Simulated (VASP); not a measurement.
# Antimonene and its bilayer, part 4 of 8

What are the lattice, gap and band positions of antimonene, and what does a second sheet change?

VASP 6.6.1, plane waves and PAW; the level of theory is named at each step.

So far, least gap on mesh and path (eV): step 4 (potential and states of the slab) 1.47.

### 5. The slab in a field, field -0.1

Level of this step: r2SCAN with rVV10; plane waves and PAW (Sb) (VASP).

A field across the slab, with the atoms held, gives the electronic response: the dipole changes linearly with the field, and the energy has a linear term from the slab's own dipole and a quadratic one from its polarisability.

The input, INCAR:

```
SYSTEM = Sb
PREC = Normal
ENCUT = 350
EDIFF = 1E-06
NELM = 120
ISMEAR = 0
SIGMA = 0.03
LREAL = .FALSE.
ALGO = Normal
METAGGA = R2SCAN
LUSE_VDW = .TRUE.
IVDW_NL = 2
BPARAM = 11.95
CPARAM = 0.0093
LASPH = .TRUE.
NBANDS = 11
LORBIT = 11
LWAVE = .FALSE.
LCHARG = .FALSE.
KPAR = 4
IDIPOL = 3
LDIPOL = .TRUE.
DIPOL = 0.5 0.5 0.5
EFIELD = -0.1
```

The input, POSCAR:

```
Sb
1.0
    4.0747230263      0.0000000000      0.0000000000
   -2.0373615131      3.5288136542      0.0000000000
    0.0000000000      0.0000000000     22.0000000000
Sb
2
Direct
    0.3333333333      0.6666666667      0.4628440589
    0.6666666667      0.3333333333      0.5371559411
```

The input, KPOINTS:

```
Automatic mesh
0
Gamma
9 9 1
0 0 0
```

PAW data sets: Sb (PBE family, release 64).

Started as:

```console
$ mpirun -np 4 vasp_std
```

What it wrote:

```text
[... set-up lines as in an earlier step ...]
 entering main loop
       N       E                     dE             d eps       ncg     rms          rms(c)
Total rVV10 correction in eV:      0.5179288    18.5834244
Total rVV10 correction in eV:      0.5179288    18.5834244
Total rVV10 correction in eV:      0.5179288    18.5834244
Total rVV10 correction in eV:      0.5179288    18.5834244
DAV:   1     0.125662683734E+01    0.12566E+01   -0.22262E+03   264   0.415E+02
DAV:   2    -0.481729279319E+02   -0.49430E+02   -0.46795E+02   422   0.865E+01
DAV:   3    -0.519038270024E+02   -0.37309E+01   -0.37049E+01   372   0.291E+01
DAV:   4    -0.519731267067E+02   -0.69300E-01   -0.69285E-01   324   0.464E+00
DAV:   5    -0.519746313841E+02   -0.15047E-02   -0.15047E-02   366   0.801E-01    0.271E+00
Total rVV10 correction in eV:      0.5197746    18.5845826
Total rVV10 correction in eV:      0.5197746    18.5845826
Total rVV10 correction in eV:      0.5197746    18.5845826
Total rVV10 correction in eV:      0.5197746    18.5845826
DAV:   6    -0.506845638123E+02    0.12901E+01   -0.32611E-01   294   0.318E+00    0.199E+00
Total rVV10 correction in eV:      0.5261189    18.5847958
Total rVV10 correction in eV:      0.5261189    18.5847958
Total rVV10 correction in eV:      0.5261189    18.5847958
Total rVV10 correction in eV:      0.5261189    18.5847958
DAV:   7    -0.506936315120E+02   -0.90677E-02   -0.71019E-02   307   0.147E+00    0.235E-01
Total rVV10 correction in eV:      0.5269419    18.5849783
Total rVV10 correction in eV:      0.5269419    18.5849783
Total rVV10 correction in eV:      0.5269419    18.5849783
Total rVV10 correction in eV:      0.5269419    18.5849783
DAV:   8    -0.506925377624E+02    0.10937E-02   -0.12691E-02   302   0.525E-01    0.111E-01
Total rVV10 correction in eV:      0.5272954    18.5849392
Total rVV10 correction in eV:      0.5272954    18.5849392
Total rVV10 correction in eV:      0.5272954    18.5849392
Total rVV10 correction in eV:      0.5272954    18.5849392
DAV:   9    -0.506934184900E+02   -0.88073E-03   -0.16362E-03   282   0.236E-01    0.652E-02
Total rVV10 correction in eV:      0.5281829    18.5848641
Total rVV10 correction in eV:      0.5281829    18.5848641
Total rVV10 correction in eV:      0.5281829    18.5848641
Total rVV10 correction in eV:      0.5281829    18.5848641
DAV:  10    -0.506940427891E+02   -0.62430E-03   -0.71859E-04   318   0.164E-01    0.230E-02
Total rVV10 correction in eV:      0.5283910    18.5847588
Total rVV10 correction in eV:      0.5283910    18.5847588
Total rVV10 correction in eV:      0.5283910    18.5847588
Total rVV10 correction in eV:      0.5283910    18.5847588
DAV:  11    -0.506941768109E+02   -0.13402E-03   -0.49297E-05   300   0.435E-02    0.145E-02
Total rVV10 correction in eV:      0.5291296    18.5844170
Total rVV10 correction in eV:      0.5291296    18.5844170
Total rVV10 correction in eV:      0.5291296    18.5844170
Total rVV10 correction in eV:      0.5291296    18.5844170
DAV:  12    -0.506947539884E+02   -0.57718E-03   -0.33002E-04   279   0.105E-01    0.146E-02
Total rVV10 correction in eV:      0.5293060    18.5842313
Total rVV10 correction in eV:      0.5293060    18.5842313
Total rVV10 correction in eV:      0.5293060    18.5842313
Total rVV10 correction in eV:      0.5293060    18.5842313
DAV:  13    -0.506949208163E+02   -0.16683E-03   -0.23544E-05   325   0.302E-02    0.103E-02
Total rVV10 correction in eV:      0.5296014    18.5838057
Total rVV10 correction in eV:      0.5296014    18.5838057
Total rVV10 correction in eV:      0.5296014    18.5838057
Total rVV10 correction in eV:      0.5296014    18.5838057
DAV:  14    -0.506952554596E+02   -0.33464E-03   -0.10445E-04   270   0.597E-02    0.554E-03
Total rVV10 correction in eV:      0.5296108    18.5837546
Total rVV10 correction in eV:      0.5296108    18.5837546
Total rVV10 correction in eV:      0.5296108    18.5837546
Total rVV10 correction in eV:      0.5296108    18.5837546
DAV:  15    -0.506952904899E+02   -0.35030E-04   -0.43400E-06   341   0.129E-02    0.245E-03
Total rVV10 correction in eV:      0.5296913    18.5835258
Total rVV10 correction in eV:      0.5296913    18.5835258
Total rVV10 correction in eV:      0.5296913    18.5835258
Total rVV10 correction in eV:      0.5296913    18.5835258
DAV:  16    -0.506954295541E+02   -0.13906E-03   -0.48099E-05   270   0.328E-02    0.148E-03
Total rVV10 correction in eV:      0.5297013    18.5834789
Total rVV10 correction in eV:      0.5297013    18.5834789
Total rVV10 correction in eV:      0.5297013    18.5834789
Total rVV10 correction in eV:      0.5297013    18.5834789
DAV:  17    -0.506954511981E+02   -0.21644E-04   -0.52450E-06   342   0.107E-02    0.990E-04
Total rVV10 correction in eV:      0.5297060    18.5834350
Total rVV10 correction in eV:      0.5297060    18.5834350
Total rVV10 correction in eV:      0.5297060    18.5834350
Total rVV10 correction in eV:      0.5297060    18.5834350
DAV:  18    -0.506954677096E+02   -0.16511E-04   -0.35362E-06   287   0.993E-03    0.246E-04
Total rVV10 correction in eV:      0.5297067    18.5834231
Total rVV10 correction in eV:      0.5297067    18.5834231
Total rVV10 correction in eV:      0.5297067    18.5834231
Total rVV10 correction in eV:      0.5297067    18.5834231
DAV:  19    -0.506954715071E+02   -0.37975E-05   -0.47545E-07   342   0.468E-03    0.179E-04
Total rVV10 correction in eV:      0.5297063    18.5834200
Total rVV10 correction in eV:      0.5297063    18.5834200
Total rVV10 correction in eV:      0.5297063    18.5834200
Total rVV10 correction in eV:      0.5297063    18.5834200
DAV:  20    -0.506954722986E+02   -0.79157E-06   -0.11580E-07   270   0.282E-03
Total rVV10 correction in eV:      0.5297060    18.5834196
Total rVV10 correction in eV:      0.5297060    18.5834196
Total rVV10 correction in eV:      0.5297060    18.5834196
Total rVV10 correction in eV:      0.5297060    18.5834196
Total rVV10 correction in eV:      0.5297063    18.5834198
Total rVV10 correction in eV:      0.5297063    18.5834198
Total rVV10 correction in eV:      0.5297063    18.5834198
Total rVV10 correction in eV:      0.5297063    18.5834198
   1 F= -.50695472E+02 E0= -.50695472E+02  d E =-.330496E-13
```

Run time: 77 s. Hardware: 4 MPI ranks of Intel Xeon Platinum 8559C (Emerald Rapids), shared host; peak memory 1.5 GiB; 5 min of CPU time.

OUTCAR, selected parts (step 5):

```text
   NELECT =      10.0000    total number of electrons

 dipolmoment           0.000000      0.000000     -0.035694 electrons x Angstroem

 E-fermi :  -2.7178

 k-point     1 :       0.0000    0.0000    0.0000
  band No.  band energies     occupation
      1     -14.7905      2.00000
      2      -9.3451      2.00000
      3      -3.5387      2.00000
      4      -2.8625      2.00000
      5      -2.8625      2.00000
      6      -0.8328      0.00000
      7       0.1568      0.00000
      8       0.1568      0.00000
      9       1.7301      0.00000
     10       2.2172      0.00000
    ...

  Total       -0.0059779     -0.0059779     -0.0342109     -0.0000000     -0.0000000      0.0000000
  in kB       -0.0302768     -0.0302768     -0.1732709     -0.0000000     -0.0000000      0.0000000
  external PRESSURE =      -0.0779415 kB  Pullay stress =       0.0000000 kB

 POSITION                                       TOTAL-FORCE (eV/Angst)
 -----------------------------------------------------------------------------------
     -0.00000      2.35254     10.18257        -0.000000      0.000000      0.010807
      2.03736      1.17627     11.81743         0.000000     -0.000000     -0.010807
 -----------------------------------------------------------------------------------
    total drift:                                0.000002     -0.000001      0.000014

  FREE ENERGIE OF THE ION-ELECTRON SYSTEM (eV)
  ---------------------------------------------------
  free  energy   TOTEN  =       -50.6954722986 eV

  energy  without entropy=      -50.6954722986  energy(sigma->0) =      -50.69547230

 vacuum level on the upper side and lower side of the slab         3.047         1.409

[... 8 parts as in an earlier step ...]

[... 9 further parts left out ...]
```

Numbers from this step:

- electronic cycles: 20
- free energy (TOTEN): -50.6955 eV
- Fermi energy: -2.718 eV
- dipole moment: 0, 0, -0.03569 e·Å

VASP counts the dipole in electrons times Å, so a positive number points the physical dipole along −c. A positive EFIELD is likewise a physical field along −c.

Energy at zero smearing: -50.69547 eV.

### 6. The slab in a field, field 0.1

INCAR: that of step 5 with these lines changed.

```diff
@@ -23,2 +23,2 @@
 DIPOL = 0.5 0.5 0.5
-EFIELD = -0.1
+EFIELD = 0.1
```

POSCAR is that of step 5.

KPOINTS is that of step 5.

Started as:

```console
$ mpirun -np 4 vasp_std
```

What it wrote:

```text
[... set-up lines as in an earlier step ...]
 entering main loop
       N       E                     dE             d eps       ncg     rms          rms(c)
Total rVV10 correction in eV:      0.5179288    18.5834244
Total rVV10 correction in eV:      0.5179288    18.5834244
Total rVV10 correction in eV:      0.5179288    18.5834244
Total rVV10 correction in eV:      0.5179288    18.5834244
DAV:   1     0.106256829386E+01    0.10626E+01   -0.22274E+03   264   0.415E+02
DAV:   2    -0.478161271626E+02   -0.48879E+02   -0.46081E+02   398   0.862E+01
DAV:   3    -0.519046018975E+02   -0.40885E+01   -0.40644E+01   366   0.299E+01
DAV:   4    -0.519731626449E+02   -0.68561E-01   -0.68548E-01   330   0.476E+00
DAV:   5    -0.519746084641E+02   -0.14458E-02   -0.14458E-02   357   0.846E-01    0.271E+00
Total rVV10 correction in eV:      0.5197751    18.5845831
Total rVV10 correction in eV:      0.5197751    18.5845831
Total rVV10 correction in eV:      0.5197751    18.5845831
Total rVV10 correction in eV:      0.5197751    18.5845831
[...]
Total rVV10 correction in eV:      0.5297060    18.5834349
DAV:  18    -0.506954677500E+02   -0.16586E-04   -0.35488E-06   287   0.992E-03    0.233E-04
Total rVV10 correction in eV:      0.5297068    18.5834231
Total rVV10 correction in eV:      0.5297068    18.5834231
Total rVV10 correction in eV:      0.5297068    18.5834231
Total rVV10 correction in eV:      0.5297068    18.5834231
DAV:  19    -0.506954714709E+02   -0.37209E-05   -0.46588E-07   342   0.460E-03    0.173E-04
Total rVV10 correction in eV:      0.5297063    18.5834200
Total rVV10 correction in eV:      0.5297063    18.5834200
Total rVV10 correction in eV:      0.5297063    18.5834200
Total rVV10 correction in eV:      0.5297063    18.5834200
DAV:  20    -0.506954723091E+02   -0.83814E-06   -0.11716E-07   270   0.282E-03
Total rVV10 correction in eV:      0.5297060    18.5834196
Total rVV10 correction in eV:      0.5297060    18.5834196
Total rVV10 correction in eV:      0.5297060    18.5834196
Total rVV10 correction in eV:      0.5297060    18.5834196
Total rVV10 correction in eV:      0.5297063    18.5834198
Total rVV10 correction in eV:      0.5297063    18.5834198
Total rVV10 correction in eV:      0.5297063    18.5834198
Total rVV10 correction in eV:      0.5297063    18.5834198
   1 F= -.50695472E+02 E0= -.50695472E+02  d E =-.330723E-13
```

Run time: 74 s. Hardware: 4 MPI ranks; peak memory 1.5 GiB; 4.8 min of CPU time.

From OUTCAR (step 6):

```text
  Total       -0.0059795     -0.0059795     -0.0342159     -0.0000000      0.0000000      0.0000000
  in kB       -0.0302850     -0.0302850     -0.1732964     -0.0000000      0.0000000      0.0000000
  external PRESSURE =      -0.0779555 kB  Pullay stress =       0.0000000 kB

 POSITION                                       TOTAL-FORCE (eV/Angst)
 -----------------------------------------------------------------------------------
     -0.00000      2.35254     10.18257         0.000000     -0.000000      0.010807
      2.03736      1.17627     11.81743         0.000000      0.000000     -0.010807
 -----------------------------------------------------------------------------------
    total drift:                               -0.000002      0.000001     -0.000014

  FREE ENERGIE OF THE ION-ELECTRON SYSTEM (eV)
  ---------------------------------------------------
  free  energy   TOTEN  =       -50.6954723091 eV

  energy  without entropy=      -50.6954723091  energy(sigma->0) =      -50.69547231

[... 2 parts as in an earlier step ...]

[... 1 further part left out ...]
[key lines of the parts left out:]
E-fermi :  -2.7178
```

This step gave:

- dipole moment: 0, 0, 0.03569 e·Å

Energy at zero smearing: -50.69547 eV.

(Part 4 of 8 ends here.)

[Lines on the potential files, build, host, timing and source positions are cut from VASP's logs without a mark.]

[Logs are printed without paths, hosts, clocks, repeated set-up lines and the standing remarks that a program may print on its own settings, such as how far it seeks lower states.]

[Hosts, paths, dates, database ids (printed as entryN), source tags and the programs' standing remarks are cut or masked in the printed files.]

[Runs that stopped without an error message from VASP are left out.]

[In band tables of VASP the shares of atoms and orbitals are scaled to a sum of 1 inside the atoms' spheres.]
